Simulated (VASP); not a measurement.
# A VASP study of MnS (Browneite) (r2SCAN): structure first, properties next, part 4 of 6

Aim: relax MnS (Browneite), then compute properties on the relaxed cell. The start is a cell from a database of measured crystal structures.

VASP 6.6.1, plane waves and PAW; the level of theory is named at each step.

Still holding for the runs below: The magnetic order is the lowest of the few collinear ones that converged above; longer or canted patterns were not tried. The cell is doubled for it, so bands and modes from the zone boundary of the chemical cell fold onto Γ and the labels are those of the larger cell.

So far. Step 7 (Second relaxation): It ends with forces that vanish by symmetry and a pressure of -0.03 GPa. The volume moved by under 0.01 %: the run met its threshold at the first step. Step 8 (Single point with fields (r2SCAN)): In this run the pressure is -0.03 GPa, small enough to go on. The relaxed cell has a = 3.940, c = 5.460 Å (conventional setting).

## (9) Band structure (r2SCAN)

Level of this step: r2SCAN, spin-polarised from an antiferromagnetic start; plane waves and PAW (Mn_pv, S) (VASP).

Levels along the symmetry lines show where the bands peak and cross; KPOINTS_OPT computes them in the converged potential.

File INCAR:

```
SYSTEM = MnS
PREC = Accurate
ENCUT = 400
EDIFF = 1E-06
NELM = 100
ISMEAR = 0
SIGMA = 0.05
LREAL = .FALSE.
ALGO = Normal
METAGGA = R2SCAN
LASPH = .TRUE.
NBANDS = 35
ISPIN = 2
MAGMOM = 4.277 -4.277 0 0
LMAXMIX = 4
LORBIT = 11
LWAVE = .FALSE.
LCHARG = .FALSE.
KPAR = 4
```

File POSCAR:

```
MnS
1.0
    0.0000000000      5.5713088019      5.4600291949
    2.7856544009      2.7856544009      5.4600291949
    2.7856544009      2.7856544009      0.0000000000
Mn S
2 2
Direct
    0.0000000000      0.0000000000      0.0000000000
    0.5000000000      0.0000000000      0.0000000000
    0.0000000000      0.2500000000      0.2500000000
    0.5000000000      0.2500000000      0.2500000000
```

File KPOINTS:

```
Automatic mesh
0
Gamma
6 6 6
0 0 0
```

File KPOINTS_OPT:

```
Line mode
16
Line-mode
Reciprocal
  0.00000000   0.00000000   0.00000000 GAMMA
 -0.50000000   0.00000000   0.00000000 X

 -0.50000000   0.00000000   0.00000000 X
  0.00000000   0.50000000   0.50000000 M

  0.00000000   0.50000000   0.50000000 M
  0.00000000   0.00000000   0.00000000 GAMMA

  0.00000000   0.00000000   0.00000000 GAMMA
 -0.50000000  -0.50000000   0.00000000 Z

 -0.50000000  -0.50000000   0.00000000 Z
 -1.00000000  -0.50000000   0.00000000 R

 -1.00000000  -0.50000000   0.00000000 R
 -0.50000000   0.00000000   0.50000000 A

 -0.50000000   0.00000000   0.50000000 A
 -0.50000000  -0.50000000   0.00000000 Z

 -0.50000000   0.00000000   0.00000000 X
 -1.00000000  -0.50000000   0.00000000 R

  0.00000000   0.50000000   0.50000000 M
 -0.50000000   0.00000000   0.50000000 A
```

PAW data sets: Mn_pv and S (PBE family, release 64).

On the command line:

```bash
$ mpirun -np 4 vasp_std
```

The program printed:

```text
[... set-up lines as in an earlier step ...]
 entering main loop
       N       E                     dE             d eps       ncg     rms          rms(c)
DAV:   1     0.314865630588E+03    0.31487E+03   -0.17967E+04  6120   0.950E+02
DAV:   2    -0.347284279645E+02   -0.34959E+03   -0.33134E+03  5955   0.307E+02
DAV:   3    -0.588811970887E+02   -0.24153E+02   -0.23797E+02  6654   0.909E+01
DAV:   4    -0.593305134065E+02   -0.44932E+00   -0.44857E+00  6243   0.127E+01
DAV:   5    -0.593390377856E+02   -0.85244E-02   -0.85234E-02  6566   0.187E+00    0.155E+01
DAV:   6    -0.498992450980E+02    0.94398E+01   -0.19369E+01  5886   0.431E+01    0.194E+01
DAV:   7    -0.501803870656E+02   -0.28114E+00   -0.24143E+00  5965   0.124E+01    0.111E+01
DAV:   8    -0.501397659372E+02    0.40621E-01   -0.22677E-01  6310   0.508E+00    0.672E+00
DAV:   9    -0.501501139231E+02   -0.10348E-01   -0.15881E-01  6074   0.308E+00    0.137E+00
DAV:  10    -0.501452656974E+02    0.48482E-02   -0.42734E-02  6222   0.211E+00    0.345E-01
DAV:  11    -0.501463519315E+02   -0.10862E-02   -0.22282E-03  6271   0.316E-01    0.159E-01
DAV:  12    -0.501468137948E+02   -0.46186E-03   -0.43165E-04  6644   0.154E-01    0.126E-01
DAV:  13    -0.501468139793E+02   -0.18448E-06   -0.85198E-05  6410   0.591E-02    0.696E-02
DAV:  14    -0.501469416650E+02   -0.12769E-03   -0.25871E-05  6026   0.398E-02    0.242E-02
DAV:  15    -0.501469480109E+02   -0.63459E-05   -0.66407E-06  6287   0.204E-02    0.756E-03
DAV:  16    -0.501469420395E+02    0.59714E-05   -0.93894E-07  3952   0.743E-03    0.332E-03
DAV:  17    -0.501469396293E+02    0.24102E-05   -0.99397E-08  3397   0.216E-03    0.155E-03
DAV:  18    -0.501469387273E+02    0.90196E-06   -0.31879E-08  3343   0.131E-03
   1 F= -.50146939E+02 E0= -.50146939E+02  d E =-.156445E-15  mag=    -0.0000
 Start KPOINTS_OPT (optional k-point list driver)
k-point batch [1-40\144]
       N       E                     dE             ncg
DAV:   1    -0.799344608005E+04   -0.39408E+05     6200
DAV:   2    -0.215037200951E+05   -0.13510E+05     5885
DAV:   3    -0.223754030439E+05   -0.87168E+03     6623
DAV:   4    -0.223911667699E+05   -0.15764E+02     6469
DAV:   5    -0.223915031879E+05   -0.33642E+00     6756
DAV:   6    -0.223915164379E+05   -0.13250E-01     6669
DAV:   7    -0.223915171543E+05   -0.71638E-03     7625
DAV:   8    -0.223915171809E+05   -0.26609E-04     5432
DAV:   9    -0.223915171823E+05   -0.13969E-05     4288
DAV:  10    -0.223915171826E+05   -0.26392E-06     3900
[...]
k-point batch [121-144\144]
       N       E                     dE             ncg
DAV:   1     0.694951136668E+04   -0.31848E+05     3728
DAV:   2    -0.107510284950E+04   -0.80246E+04     3604
DAV:   3    -0.158993806023E+04   -0.51484E+03     3991
DAV:   4    -0.159903254809E+04   -0.90945E+01     3832
DAV:   5    -0.159923077962E+04   -0.19823E+00     4167
DAV:   6    -0.159923831853E+04   -0.75389E-02     3933
DAV:   7    -0.159923871633E+04   -0.39781E-03     4396
DAV:   8    -0.159923873422E+04   -0.17892E-04     3183
DAV:   9    -0.159923873512E+04   -0.89434E-06     2397
```

Elapsed: 12 min, on 4 MPI ranks of Intel Xeon Platinum 8488C (Sapphire Rapids), shared host; peak memory 1.6 GiB; 45 min of CPU time.

From OUTCAR (step 9):

```text
   k-points           NKPTS =     40   k-points in BZ     NKDIM =     40   number of bands    NBANDS=     35

   NELECT =      38.0000    total number of electrons

 E-fermi :   3.9061

 spin component 1
 k-point     1 :       0.0000    0.0000    0.0000
  band No.  band energies     occupation
    ...
     15       1.2173      1.00000
     16       1.5051      1.00000
     17       2.9660      1.00000
     18       3.5420      1.00000
     19       3.5421      1.00000
     20       6.1604      0.00000
     21       6.6255      0.00000
     22       6.7563      0.00000
     23       6.8285      0.00000
     24       7.9747      0.00000
    ...

 k-point     2 :       0.1667    0.0000    0.0000
  band No.  band energies     occupation
    ...
     15       1.4916      1.00000
     16       1.4918      1.00000
     17       2.7705      1.00000
     18       3.1821      1.00000
     19       3.4799      1.00000
     20       6.3285      0.00000
     21       6.6513      0.00000
     22       6.6936      0.00000
     23       7.3934      0.00000
     24       7.8872      0.00000
    ...

  Total       -0.0084042     -0.0084042     -0.0244483      0.0000000      0.0000000      0.0000000
  in kB       -0.1589015     -0.1589015     -0.4622530      0.0000000      0.0000000      0.0000000
  external PRESSURE =      -0.2600187 kB  Pullay stress =       0.0000000 kB

 POSITION                                       TOTAL-FORCE (eV/Angst)
 -----------------------------------------------------------------------------------
      0.00000      0.00000      0.00000         0.000000     -0.000000      0.000000
      0.00000      2.78565      2.73001         0.000000      0.000000      0.000000
      1.39283      1.39283      1.36501        -0.000000     -0.000000     -0.000000
      1.39283      4.17848      4.09502        -0.000000     -0.000000     -0.000000
 -----------------------------------------------------------------------------------
    total drift:                                0.000456     -0.000359      0.000277

  FREE ENERGIE OF THE ION-ELECTRON SYSTEM (eV)
  ---------------------------------------------------
  free  energy   TOTEN  =       -50.1469387273 eV

  energy  without entropy=      -50.1469387273  energy(sigma->0) =      -50.14693873

[... 10 parts as in an earlier step ...]

[... 7 further parts left out ...]
```

This step gave:

- SCF cycles: 18
- bands: 35
- Fermi energy: 3.906 eV
- pressure: -0.02600 GPa
- least gap on mesh and path: 2.114 eV
- least direct gap on mesh and path: 2.618 eV
- conduction bottom at k: -0.06667, 0.4333, 0.4333

Both spin channels agree. The electronic bands at the labelled points (eV, zero at the valence-band top; v1 is the highest filled band, c1 the lowest empty one):

```tsv
point	v4	v3	v2	v1	c1	c2	c3	c4
Γ	-2.14	-0.67	-0.10	-0.10	2.52	2.98	3.12	3.19
0.47 of the way	-2.00	-1.04	-0.61	-0.22	2.75	2.98	3.05	3.84
X	-1.61	-1.47	-0.98	-0.42	2.83	2.99	3.18	3.34
0.53 of the way	-1.85	-1.57	-1.32	-1.03	2.27	2.62	2.89	3.00
M	-1.83	-1.83	-1.82	-1.26	2.12	2.12	2.53	3.03
0.47 of the way	-1.94	-1.24	-1.06	-0.81	2.39	2.80	3.09	3.63
Γ	-2.14	-0.67	-0.10	-0.10	2.52	2.98	3.12	3.19
0.47 of the way	-2.17	-0.71	-0.06	-0.06	2.74	2.98	3.03	4.03
Z	-2.23	-0.73	0.00	0.00	2.85	2.97	3.62	3.93
0.47 of the way	-1.95	-0.81	-0.41	-0.07	2.64	2.97	3.42	3.85
R	-1.57	-1.24	-0.28	-0.17	2.82	2.95	3.02	3.63
0.53 of the way	-1.94	-1.54	-1.29	-0.79	2.48	2.71	3.01	3.44
A	-2.15	-2.15	-1.95	-1.43	2.46	2.46	2.95	3.14
0.53 of the way	-1.87	-1.28	-0.70	-0.36	2.68	2.81	2.91	3.73
Z	-2.23	-0.73	0.00	0.00	2.85	2.97	3.62	3.93
jump to X	-1.61	-1.47	-0.98	-0.42	2.83	2.99	3.18	3.34
0.53 of the way	-1.59	-1.34	-0.60	-0.28	2.80	3.11	3.13	3.34
R	-1.57	-1.24	-0.28	-0.17	2.82	2.95	3.02	3.63
jump to M	-1.83	-1.83	-1.82	-1.26	2.12	2.12	2.53	3.03
0.47 of the way	-1.98	-1.98	-1.60	-1.59	2.29	2.29	2.98	3.00
A	-2.15	-2.15	-1.95	-1.43	2.46	2.46	2.95	3.14
```

Of the projections kept (Mn, S), the largest for each band there; the rest of the weight can lie on other orbitals:

```tsv
point	v4	v3	v2	v1	c1	c2	c3	c4
Γ	Mn 0.94	Mn 0.70	Mn 0.68	Mn 0.68	Mn 0.95	Mn 1.00	Mn 0.56	Mn 0.74
X	Mn 0.69	Mn 0.83	Mn 0.75	Mn 0.65	Mn 0.98	Mn 0.97	Mn 0.96	Mn 0.93
M	Mn 0.73	Mn 0.73	Mn 0.90	Mn 0.73	Mn 0.97	Mn 0.97	Mn 1.00	Mn 1.00
Γ	Mn 0.94	Mn 0.70	Mn 0.68	Mn 0.68	Mn 0.95	Mn 1.00	Mn 0.56	Mn 0.74
Z	Mn 0.92	Mn 0.77	Mn 0.63	Mn 0.63	Mn 0.96	Mn 1.00	Mn 0.92	Mn 0.94
R	Mn 0.70	Mn 0.71	Mn 0.63	Mn 0.64	Mn 1.00	Mn 0.96	Mn 0.94	Mn 0.89
```

The path finds the gap of the mesh within 0.02 eV, so the mesh comes close to both band edges.

## (10) Total and projected DOS (r2SCAN)

A density of states needs more k-points than a total energy; ISMEAR = -5 takes tetrahedra, and LORBIT projects the states on the PAW spheres. The mesh is finer than in the run before.

Edit INCAR of step 9 so:

```diff
@@ -5,3 +5,3 @@
 NELM = 100
-ISMEAR = 0
+ISMEAR = -5
 SIGMA = 0.05
@@ -19 +19,2 @@
 KPAR = 4
+NEDOS = 2001
```

POSCAR is that of step 9.

File KPOINTS:

```
Automatic mesh
0
Gamma
9 9 9
0 0 0
```

On the command line:

```bash
$ mpirun -np 4 vasp_std
```

The program printed:

```text
[... set-up lines as in an earlier step ...]
 entering main loop
       N       E                     dE             d eps       ncg     rms          rms(c)
DAV:   1     0.312550146902E+03    0.31255E+03   -0.18056E+04 11468   0.955E+02
DAV:   2    -0.347960936445E+02   -0.34735E+03   -0.32922E+03 11021   0.306E+02
DAV:   3    -0.588760120541E+02   -0.24080E+02   -0.23719E+02 12495   0.908E+01
DAV:   4    -0.593312012696E+02   -0.45519E+00   -0.45437E+00 11657   0.127E+01
DAV:   5    -0.593396699795E+02   -0.84687E-02   -0.84676E-02 12346   0.186E+00    0.155E+01
DAV:   6    -0.498997473663E+02    0.94399E+01   -0.19315E+01 10998   0.431E+01    0.194E+01
DAV:   7    -0.501806203793E+02   -0.28087E+00   -0.24159E+00 11163   0.124E+01    0.111E+01
DAV:   8    -0.501401439227E+02    0.40476E-01   -0.22626E-01 11765   0.509E+00    0.672E+00
DAV:   9    -0.501505342612E+02   -0.10390E-01   -0.15891E-01 11304   0.308E+00    0.138E+00
DAV:  10    -0.501456182386E+02    0.49160E-02   -0.42984E-02 11501   0.212E+00    0.344E-01
DAV:  11    -0.501467107440E+02   -0.10925E-02   -0.22459E-03 11668   0.317E-01    0.158E-01
DAV:  12    -0.501471713914E+02   -0.46065E-03   -0.43444E-04 12343   0.154E-01    0.126E-01
DAV:  13    -0.501471716315E+02   -0.24014E-06   -0.85267E-05 11930   0.596E-02    0.699E-02
DAV:  14    -0.501472971018E+02   -0.12547E-03   -0.26297E-05 11169   0.406E-02    0.243E-02
DAV:  15    -0.501473044681E+02   -0.73663E-05   -0.68244E-06 11726   0.208E-02    0.765E-03
DAV:  16    -0.501472984817E+02    0.59864E-05   -0.95252E-07  7300   0.751E-03    0.328E-03
DAV:  17    -0.501472960367E+02    0.24450E-05   -0.98655E-08  5967   0.218E-03    0.158E-03
DAV:  18    -0.501472951606E+02    0.87610E-06   -0.33122E-08  5835   0.134E-03
   1 F= -.50147295E+02 E0= -.50147295E+02  d E =0.000000E+00  mag=     0.0000
```

Wall time 9 min (4 MPI ranks); peak memory 1.8 GiB.

Parts of OUTCAR (step 10):

```text
   k-points           NKPTS =     75   k-points in BZ     NKDIM =     75   number of bands    NBANDS=     35

   NELECT =      38.0000    total number of electrons

 E-fermi :   3.6459

 spin component 1
 k-point     1 :       0.0000    0.0000    0.0000
  band No.  band energies     occupation
    ...
     15       1.2171      1.00000
     16       1.5048      1.00000
     17       2.9658      1.00000
     18       3.5419      1.00000
     19       3.5420      1.00000
     20       6.1603      0.00000
     21       6.6254      0.00000
     22       6.7563      0.00000
     23       6.8283      0.00000
     24       7.9745      0.00000
    ...

 k-point     2 :       0.1111    0.0000    0.0000
  band No.  band energies     occupation
    ...
     15       1.3684      1.00000
     16       1.5053      1.00000
     17       2.8856      1.00000
     18       3.3327      1.00000
     19       3.5139      1.00000
     20       6.2660      0.00000
     21       6.6347      0.00000
     22       6.7514      0.00000
     23       7.0894      0.00000
     24       7.9268      0.00000
    ...

  Total       -0.0096074     -0.0096074     -0.0238731      0.0000000     -0.0000000     -0.0000000
  in kB       -0.1816499     -0.1816499     -0.4513781      0.0000000     -0.0000000     -0.0000000
  external PRESSURE =      -0.2715593 kB  Pullay stress =       0.0000000 kB

 POSITION                                       TOTAL-FORCE (eV/Angst)
 -----------------------------------------------------------------------------------
      0.00000      0.00000      0.00000         0.000000      0.000000     -0.000000
      0.00000      2.78565      2.73001         0.000000      0.000000     -0.000000
      1.39283      1.39283      1.36501        -0.000000     -0.000000      0.000000
      1.39283      4.17848      4.09502        -0.000000     -0.000000      0.000000
 -----------------------------------------------------------------------------------
    total drift:                                0.000456     -0.000359      0.000277

  FREE ENERGIE OF THE ION-ELECTRON SYSTEM (eV)
  ---------------------------------------------------
  free  energy   TOTEN  =       -50.1472951606 eV

  energy  without entropy=      -50.1472951606  energy(sigma->0) =      -50.14729516

[... 8 parts as in an earlier step ...]

[... 9 further parts left out ...]
```

This step gave:

```
irreducible k-points   : 75
free energy (TOTEN)    : -50.1473 eV
Fermi energy           : 3.646 eV
pressure               : -0.02716 GPa
valence top at k       : 0.4444, 0.4444, 0
conduction bottom at k : 0, 0.4444, 0.4444
gap on the k-mesh      : 2.130 eV
```

The density of states has structure finer than the step of the table below, so its rows give means over 0.5 eV, whole bins alone (the curve runs from -12.0 to 6.39 eV). Peaks (eV: height): total -4.54: 9.90, -3.88: 11.6, 2.68: 8.94, 3.00: 9.27; Mn d -2.35: 6.83, 2.68: 6.51, 3.00: 7.07, 3.88: 5.07; S p -4.54: 2.87, -3.88: 2.88, -3.44: 2.14, -3.12: 2.27; Mn s -4.54: 0.725, -3.88: 0.229, 2.68: 0.132, 5.95: 0.177; Mn p -4.54: 0.156, -3.77: 0.175, -3.44: 0.155, -3.12: 0.174.

States under -12.0 eV and over 6.4 eV are left out; both spin channels agree and are summed. The density of states by energy, zero at the valence-band top; means over each step; values in states/eV/cell:

```tsv
energy (eV)	total	Mn d	S p	Mn s	Mn p	S s
-5.5	0	0	0	0	0	0
-5.0	0.379	0.0421	0.113	0.0375	0.00472	0.00108
-4.5	6.44	1.10	1.88	0.464	0.104	0.0256
-4.0	6.24	2.46	1.60	0.151	0.0949	0.0117
-3.5	5.93	2.28	1.62	0.0954	0.118	0.00992
-3.0	4.85	1.53	1.53	0.0381	0.136	0.00799
-2.5	3.77	3.02	0.216	0.0258	0.0206	0.00790
-2.0	3.91	2.54	0.529	0.0352	0.0672	0.00523
-1.5	3.52	1.98	0.603	0.0405	0.0834	0.0155
-1.0	4.09	2.12	0.779	0.0392	0.114	0.0285
-0.5	3.67	1.78	0.847	0.0251	0.108	0.0197
0.0	1.23	0.573	0.322	0.00250	0.0398	0.00222
0.5	0	0	0	0	0	0
1.0	0	0	0	0	0	0
1.5	0	0	0	0	0	0
2.0	0.225	0.138	0.00235	8.3e-4	0.00395	4.5e-4
2.5	4.75	3.36	0.0674	0.0525	0.0483	0.00974
3.0	6.93	5.10	0.187	0.0756	0.0892	0.0310
3.5	4.43	3.27	0.187	0.0493	0.0726	0.0373
4.0	3.65	2.70	0.232	0.0285	0.0627	0.0343
4.5	0.487	0.158	0.0628	0.0315	0.0112	0.0358
5.0	0.970	0.0817	0.0947	0.119	0.0361	0.105
5.5	1.59	0.267	0.117	0.127	0.0854	0.134
6.0	2.43	0.463	0.146	0.161	0.137	0.156
```

The gap on this mesh is 2.13 eV. In the top eV of the valence band the largest shares in the PAW spheres are Mn d 49 % and S p 23 %; in the lowest eV of the conduction band, Mn d 72 %. The rest lies in smaller channels or between the spheres.

(Part 4 of 6 ends here.)

[Lines on the potential files, build, host, timing and source positions are cut from VASP's logs without a mark.]

[Logs are printed without paths, hosts, clocks, repeated set-up lines and the standing remarks that a program may print on its own settings, such as how far it seeks lower states.]

[Hosts, paths, dates, database ids (printed as entryN), source tags and the programs' standing remarks are cut or masked in the printed files.]

[A measured line is paired with the nearest computed mode of its activity, which favours agreement.]

[In band tables of VASP the shares of atoms and orbitals are scaled to a sum of 1 inside the atoms' spheres.]
